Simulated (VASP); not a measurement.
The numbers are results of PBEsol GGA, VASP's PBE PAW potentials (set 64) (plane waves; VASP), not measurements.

Input for VASP

File KPOINTS:
```
Regular mesh
0
Gamma
12 12 10
```

INCAR:
```
SYSTEM = MoP
PREC = Accurate
ENCUT = 400
EDIFF = 1E-6
NELM = 100
ALGO = Normal
LREAL = .FALSE.
LASPH = .TRUE.
ISMEAR = 1
SIGMA = 0.1
GGA = PS
LMAXMIX = 4
LWAVE = .FALSE.
LCHARG = .FALSE.
IBRION = 2
ISIF = 3
NSW = 60
EDIFFG = -0.01
```

**POSCAR**
```
MoP
1
    3.2012174042     0.0000000208    -0.0000000000
   -1.6006091659     2.7723362354     0.0000000000
   -0.0000000000    -0.0000000000     3.1824846237
Mo P
1 1
Direct
  0.0000000000   0.0000000000   0.0000000000
  0.6666670000   0.3333330000   0.5000000000
```

POTCAR, in this order: Mo_sv P (PBE.64 set). Program: vasp_std.

**Question.** What will the output report for the number of irreducible k-points (NKPTS), number of bands (NBANDS), largest plane-wave count, number of space-group operations, FFT grid (NGX, NGY, NGZ)?

**Answer.** 
| Property | Value |
|---|---|
| number of irreducible k-points (NKPTS) | 114 |
| number of bands (NBANDS) | 13 |
| largest plane-wave count | 529 |
| number of space-group operations | 12 |
| FFT grid (NGX, NGY, NGZ) | 24 × 24 × 24 |

The structure was generated: MoP was put into the WC type (P-6m2), which need not be its known phase. This run relaxes it. Symmetry was kept, so distortions that lower it aren't found. The start is the result of an earlier pass. The electron count is odd and the run is not spin-polarised, which forces a metal.
